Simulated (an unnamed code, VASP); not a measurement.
# GeF2 in two plane-wave programs

Aim: how closely do two programs agree when they are given the same cell, functional and k mesh? The cell is taken from a series of runs on this material, whose earlier steps may have relaxed, scaled, displaced or heated it; both programs get it as it stands.

Calculated with the unnamed code; plane waves, with VASP 6.6.1 beside it; PBEsol.

## 1. The starting structure

The cell holds 3 atoms: 1 Ge and 2 F. Its edges and angles: a = 3.537 Å, b = 3.537 Å, c = 27.600 Å, α = 90.0°, β = 90.0°, γ = 120.0°. Vacuum lies along c.

## 2. The unnamed code: zone-centre phonons, PBEsol

The unnamed code runs on its default PAW (the set named soft_2) files.

Second derivatives magnify differences that forces hide, and they need a tight electronic threshold.

input.yaml

```yaml
crystal:
  lattice:
    - [3.5372703465, 0.0, 0.0]
    - [-1.7686351732, 3.0633659801, 0.0]
    - [0.0, 0.0, 27.6]
  atoms:
    - { symbol: Ge, position: [0.0, 0.0, 0.3623188406] }
    - { symbol: F, position: [0.3333333333, 0.6666666667, 0.3974714677] }
    - { symbol: F, position: [0.6666666667, 0.3333333333, 0.3271662134] }
  periodic: [true, true, false]
kpoints:
  mp_grid: { grid: [12, 12, 1] }
hamiltonian:
  xc: pbesol
scf:
  occupations: { method: fixed }
output:
  eigenvalues: true
phonons:
  method: dfpt
  qmesh: [6, 6, 1]
  temperatures: { t_max: 1000, t_step: 50 }
  qpath:
    path:
      - [0.0, 0.0, 0.0]
      - [0.5, 0.0, 0.0]
      - [0.33333333, 0.33333333, 0.0]
      - [0.0, 0.0, 0.0]
    npoints: 10
  isolated: true
  non_analytic_term:
    high_frequency_dielectric_tensor: [[1.4271, 0.0, 0.0], [0.0, 1.4271, 0.0], [0.0, 0.0, 1.0936]]
    born_effective_charges:
      - { species: Ge, tensor: [[4.0513, 0.0, 0.0], [0.0, 4.0513, 0.0], [0.0, 0.0, 0.5909]] }
      - { species: F, tensor: [[-2.0256, 0.0, 0.0], [0.0, -2.0256, 0.0], [0.0, 0.0, -0.2955]] }
      - { species: F, tensor: [[-2.0256, 0.0, 0.0], [0.0, -2.0256, 0.0], [0.0, 0.0, -0.2955]] }
    source: "zone-centre run at this cell"
```

Command:

```bash
$ dft run input.yaml --threads 8 --pin off --max-ram 14336MiB --backend cpu --events-out ev --progress --plain --runs-dir out
```

Numbers of over 12 decimals in the logs are rounded to 6 here.

Log:

```text
Warning: phonons: the dynamical matrix that this run interpolates holds no multipole term above the dipole-dipole one, and a site of this crystal is no centre of inversion, so its interpolated transverse optical and acoustic branches and sound speeds can stay off near Gamma, and the density of states and the thermodynamics with them. What a run solves at a wave vector of phonons.qpoints, Gamma apart, where the deck admits one, is free of this, and under fd what a larger phonons.supercell samples
Warning: crystal.symmetry: narrowed to the stabiliser of the run's FFT grids — unitary ops 12 → 6. A phonons.method: dfpt run fills in the rows of the dynamical matrix that it does not solve by its symmetry operations, which is exact only for operations that map its FFT grids onto themselves: filled in by any other, the frequencies could depend on the order in which like atoms are typed, or, by more than the grids' own error, on where the crystal sits among the grids' points. Excluded: 6 operations. The run can therefore solve more perturbations, solve them on more k-points, or both, and cost more. [rest of the remark cut]
Engine: dft, x86_64-unknown-linux-gnu
Pseudopotentials: kind: paw
Pseudopotential: Ge, paw, valence charge 14, recommended cutoff 420 eV (normal), Ge.paw
Pseudopotential: F, paw, valence charge 7, recommended cutoff 420 eV (normal), F.paw
Functional definition: PBEsol
  exchange = pbesol_x
  correlation = pbesol_c
Crystal: 3 atoms, lattice volume = 299.072 Å³
Basis set: ecut = 420 eV, 5787 PW (Γ), exchange–correlation on 48×48×384 points (8 copies of the dense FFT grid, shifted against one another)
Bands: 18, of which v1, the nominal top of the filled ones, is band 14 counted from 1 (13 counted from 0)
Symmetry: 12 space group operations
k-points: 19 of 144 (irreducible under 6 space group operations, time reversal used)
Non-local potential: Ge, projectors of the file, l = 0: 2, l = 1: 2, l = 2: 3, l = 3: 1
Non-local potential: F, projectors of the file, l = 0: 2, l = 1: 2, l = 2: 1
PAW form: soft (Blöchl's): semilocal exchange-correlation on the pseudo side does not see the compensation charge
PAW frozen core: Ge, regenerated for the run's functional, and the local potential with it (the file was generated under x = pbe(κ = 0.804, μ = 0.219515), c = pbe(β = 0.066725))
PAW frozen core: F, regenerated for the run's functional, and the local potential with it (the file was generated under x = pbe(κ = 0.804, μ = 0.219515), c = pbe(β = 0.066725))
PAW one-centre angular grid: Ge, 590 points (default); XC on 64 Gauss nodes
PAW one-centre angular grid: F, 110 points (default); XC on 64 Gauss nodes
Initial density: superposition of atomic densities (neutral atoms: chi_scale 0, normalization atom), corrected by the library's trained network
Initial wavefunctions: pseudopotential atomic-orbital guess
Functional: x = pbesol(κ = 0.804, μ = 0.123457), c = pbesol(β = 0.046)
SCF iter   1: F=—  HF=-5854.238959 eV  |F-HF|=—  |Δ(HF+E_count)|=         —  Δρ=3.44e-3  dr2=2.74e-2  ethr=1.77e-3  ⟨swp⟩=5.3  Hψ=1566  notcnv=0  defer=37
preconditioner: auto → none  [insulator: Δε(μ)=2.478 eV  Ē_g=19.657 eV  n_scr=16 (ndim 8)  ℏωp=11.4 eV  f_vac=0.827  ε∞_Penn≈1.3]
SCF iter   2: F=—  HF=-5854.238444 eV  |F-HF|=—  |Δ(HF+E_count)|=   5.15e-4  Δρ=1.86e-3  dr2=9.07e-3  ethr=9.78e-5  ⟨swp⟩=3.6  Hψ=853  notcnv=0  defer=37
SCF iter   3: F=—  HF=-5854.237220 eV  |F-HF|=—  |Δ(HF+E_count)|=   1.22e-3  Δρ=6.91e-4  dr2=1.16e-3  ethr=3.24e-5  ⟨swp⟩=2.3  Hψ=541  notcnv=0  defer=37
SCF iter   4: F=—  HF=-5854.237937 eV  |F-HF|=—  |Δ(HF+E_count)|=   7.17e-4  Δρ=1.31e-4  dr2=5.22e-5  ethr=4.15e-6  ⟨swp⟩=3.4  Hψ=723  notcnv=0  defer=37
SCF iter   5: F=—  HF=-5854.237997 eV  |F-HF|=—  |Δ(HF+E_count)|=   6.01e-5  Δρ=3.02e-5  dr2=1.85e-6  ethr=1.87e-7  ⟨swp⟩=2.2  Hψ=625  notcnv=0  defer=37
SCF iter   6: F=—  HF=-5854.238061 eV  |F-HF|=—  |Δ(HF+E_count)|=   6.43e-5  Δρ=4.52e-6  dr2=3.86e-8  ethr=6.61e-9  ⟨swp⟩=2.5  Hψ=543  notcnv=0  defer=33
SCF iter   7: F=—  HF=-5854.238061 eV  |F-HF|=—  |Δ(HF+E_count)|=   1.92e-7  Δρ=1.21e-6  dr2=1.48e-9  ethr=1.38e-10  ⟨swp⟩=3.1  Hψ=676  notcnv=0  defer=33
SCF iter   8: F=—  HF=-5854.238061 eV  |F-HF|=—  |Δ(HF+E_count)|=   1.75e-9  Δρ=4.21e-7  dr2=1.51e-10  ethr=5.27e-12  ⟨swp⟩=2.3  Hψ=648  notcnv=0  defer=33
SCF iter   9: F=-5854.238061 eV  HF=-5854.238061 eV  |F-HF|=2.18e-11  |Δ(HF+E_count)|=  5.18e-11  Δρ=6.24e-8  dr2=2.88e-12  ethr=1.00e-12  ⟨swp⟩=16.7  Hψ=3064  notcnv=0
SCF 1 converged in 9 iterations: F = -5854.238061 eV  dr2 = 2.88e-12
  greatest PAW one-centre occupation: 0.999 electrons in one spin orbital (limit 2), on the Ge atom at site 0 (counted from 0), in its partial waves of l = 2
NSCF: frozen V_eff on 19 k-points
NSCF: frozen V_eff on 43 k-points
DFPT response loops at q = (0, 0, 0) (fractional): preconditioner auto → none (the input reference at scf.mixing.eps_inf says where Resta's filter doesn't serve); β = 0.50; Broyden in place of MSR1
NSCF: frozen V_eff on 156 k-points
DFPT response loops at q = (0, 0.166667, 0) (fractional): mixed as the last ones told, above
NSCF: frozen V_eff on 156 k-points
DFPT response loops at q = (0, 0.333333, 0) (fractional): mixed as the last ones told, above
NSCF: frozen V_eff on 86 k-points
DFPT response loops at q = (0, -0.5, 0) (fractional): mixed as the last ones told, above
NSCF: frozen V_eff on 288 k-points
DFPT response loops at q = (0.166667, 0.166667, 0) (fractional): mixed as the last ones told, above
NSCF: frozen V_eff on 288 k-points
DFPT response loops at q = (0.166667, 0.333333, 0) (fractional): mixed as the last ones told, above
NSCF: frozen V_eff on 156 k-points
DFPT response loops at q = (0.333333, 0.333333, 0) (fractional): mixed as the last ones told, above
SCF converged after 9 iterations
Free energy (F): -5854.238061 eV
Harris-Foulkes:  -5854.238061 eV  (|F-HF|=2.18e-11)
Internal energy: -5854.238061 eV  (E = F + TS)
E sigma→0 (E₀):  -5854.238061 eV
Fermi energy:    -6.676055 eV
--- Per-component energies (eV) ---
  E_band       = -568.042188
  E_kinetic    = 518.486172
  E_local      = -42545.469959  (includes V_loc(G=0)·N_el)
  E_nonlocal   = 559.725251
  E_hartree    = 20795.873862
  E_xc         = -230.910160
  E_vxc        = -265.368594  (∫ρ·V_xc dr)
  E_paw        = -2356.644803  (= ΣΔE_a)
  E_vpaw       = -427.167243  (= ΣTr[D̂ρ^β])
  E_aug_tail   = 0.004525  (compensation charges beyond the density's cutoff)
  E_ewald      = 17403.694229
  E_core_change = 1.002821  (= ΣΔE_core)
  E_smearing   = -0.000000  (= −TS)
  E_closure    = 0.000000  (closes the sum)
  Σ components = -5854.238061   (vs F -5854.238061, Δ=0.00e0)
--- Band table (eV; the first three rows and the last of 19) ---
  k-point 0: bands = [... 10 lower, -10.3534, -10.3534, -9.7119, -8.7788, -4.1549, -0.3043, -0.2808, -0.2808]
  k-point 1: bands = [... 10 lower, -10.2992, -10.2387, -9.6685, -8.5947, -4.0179, -0.6432 (-0.6433°), -0.2220, -0.0768]
  k-point 2: bands = [... 10 lower, -10.2963, -10.1325, -9.6111, -8.1727, -3.6583, -1.1321 (-1.1321°), -0.0658, 0.2458]
  k-point 18: bands = [... 10 lower, -10.8014, -9.6934, -9.6934, -6.6761, -1.6019, -0.9976, -0.9976, 3.7221]
  ° read free of the cell's end (the report's vacuum.weakly_bound_levels)
--- Phonons (Γ-DFPT): 6 representative perturbations + reference (Σ response iterations 23) ---
  ASR residual: 2.206e-5 → 0.000e0 eV/Å²; symmetrization residual: 4.300e-6 eV/Å²
  The last average, over the group as it would stand without the narrowing to the FFT grids, took up to 5.691e-6 eV/Å² of the zone centre's force constants
  ASR residual per site (eV/Å²): 1.53e-5 1.27e-5 2.21e-5
  Γ frequencies (cm⁻¹): -163.60 -163.60 0.00 0.00 0.00 222.10 222.10 261.11 291.50
--- Phonons (arbitrary-q DFPT): 7 irreducible q on the 6×6×1 mesh ---
  q = [0.0000, 0.0000, 0.0000] (star 1, of the zone-centre solve; hermiticity 1.10e-6, symmetrization 2.00e-10, taken by the last average 7.30e-7): -163.60 -163.60 -0.00 -0.00 0.00 222.10 222.10 261.11 291.50
  q = [0.0000, 0.1667, 0.0000] (star 6, 9 solved perturbations on 78 of 144 k-point pairs; hermiticity 5.28e-7, symmetrization 4.57e-9, taken by the last average 3.89e-7): -172.09 -16.46 45.75 78.78 176.99 208.30 248.58 264.66 341.12
  q = [0.0000, 0.3333, 0.0000] (star 6, 9 solved perturbations on 78 of 144 k-point pairs; hermiticity 2.76e-7, symmetrization 9.91e-9, taken by the last average 4.66e-7): -193.42 -133.89 65.27 84.85 136.20 181.02 225.87 261.71 349.94
  q = [0.0000, -0.5000, 0.0000] (star 3, 9 solved perturbations on 43 of 144 k-point pairs; hermiticity 1.81e-5, symmetrization 4.98e-6, taken by the last average 5.07e-7): -207.37 -205.65 58.06 103.73 153.27 165.82 204.55 279.76 339.44
  q = [0.1667, 0.1667, 0.0000] (star 6, 6 solved perturbations in 666 linear systems a pass and spin channel, the states on 144 of 144 k-point pairs; hermiticity 5.52e-7, symmetrization 1.52e-10, taken by the last average 5.12e-7): -189.77 -52.22 76.00 119.03 123.40 166.01 240.23 252.33 350.36
  q = [0.1667, 0.3333, 0.0000] (star 12, 9 solved perturbations on 144 of 144 k-point pairs: no pair is spared here; hermiticity 3.37e-7, symmetrization 0.00e0, taken by the last average 5.88e-7): -204.34 -151.31 60.33 119.87 134.49 148.63 214.09 261.15 341.15
  q = [0.3333, 0.3333, 0.0000] (star 2, 6 solved perturbations in 327 linear systems a pass and spin channel, the states on 78 of 144 k-point pairs; hermiticity 2.42e-6, symmetrization 7.38e-7, taken by the last average 6.02e-7): -193.73 -94.51 -94.51 66.60 151.58 151.58 229.88 229.88 337.95
  sum rule: each row above includes the acoustic sum rule's correction from the zone centre's row sums; it moved no ω² by more than (0.56 cm⁻¹)²
  mesh force constants: q→R imaginary residual 2.40e-16; ASR residual 2.206e-5 → 0.000e0 eV/Å²; symmetrization residual 4.441e-15 eV/Å²
  interpolated dispersion: 31 rows × 9 modes
  density of states and harmonic sums: on the 24×24×1 q-mesh, interpolated from the force constants of a 6×6×1 supercell (with the dipole–dipole term of supplied tensors)
  largest difference from the sums on the solved wave vectors: F 2.85e-2 eV, S 3.80e-5 and C_V 9.41e-6 eV/K
  zero-point energy: 0.080575 eV/cell   skipped modes (ω ≤ 0): 127, of them read as no rigid motion or as one in doubt: 124 (2.024e0 modes/cell left out, lowest -207.37 cm⁻¹)   left out of the sums: 2.26e-1 of the cell's modes: C_V's classical limit lies that fraction below 3 k_B per atom; for a crystal, a wire or a layer, F and S can be off by more, and a phonons.interpolated_qmesh denser along its periods is the remedy for the sampling
```

Elapsed: 2.3 min, on 8 threads of Intel Xeon 6975P-C (Granite Rapids), shared host.

(Part 1 of 2 ends here.)

[Lines on the potential files, build, host, timing and source positions are cut from VASP's logs without a mark.]

[Logs are printed without paths, hosts, clocks, repeated set-up lines and the standing remarks that a program may print on its own settings, such as how far it seeks lower states.]

[Hosts, paths, dates, database ids (printed as entryN), source tags and the programs' standing remarks are cut or masked in the printed files.]

[VASP runs that did not converge can be left out without a line of their own.]
